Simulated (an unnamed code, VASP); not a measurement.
## HfHg in VASP and in the unnamed code

```xyz
2
Lattice="3.5755 0.0000 0.0000 0.0000 3.5755 0.0000 0.0000 0.0000 3.5755" Properties=species:S:1:pos:R:3 pbc="T T T"
Hg    1.7878    1.7878    1.7878
Hf    0.0000    0.0000    0.0000
```

The cell was built by a generator and needn't be a form met in nature.

Alike in both runs: task single point; functional r2SCAN; k mesh 7 × 7 × 7; occupations methfessel-paxton of order 1, width 0.0169 eV; no spin polarisation.

|  | VASP | unnamed code |
| --- | --- | --- |
| version | VASP 6.6.1 | unnamed code |
| potentials or method | VASP PAW PBE potentials, release 64 (Hg, Hf_pv) | PAW plane waves |
| plane-wave cutoff (eV) | 520 | 500 |
| valence electrons in the cell | 22 | 46 |

```csv
,VASP,unnamed code,unnamed code less VASP
gap on the k mesh at the Fermi level (eV),0.17,0.21,+0.041
pressure (GPa),-10.3,-9.9,+0.36
```

The two sets of potentials don't hold the same shells in valence.

Caveats: the PAW data sets were made with another functional, which shifts forces and pressure a little (VASP); spin-orbit coupling is left out, which moves the levels of the heavy elements; an odd mesh through Γ misses points on the zone boundary, where band edges often lie. r2SCAN opens gaps a little over a GGA but as a rule still falls short of measured ones.
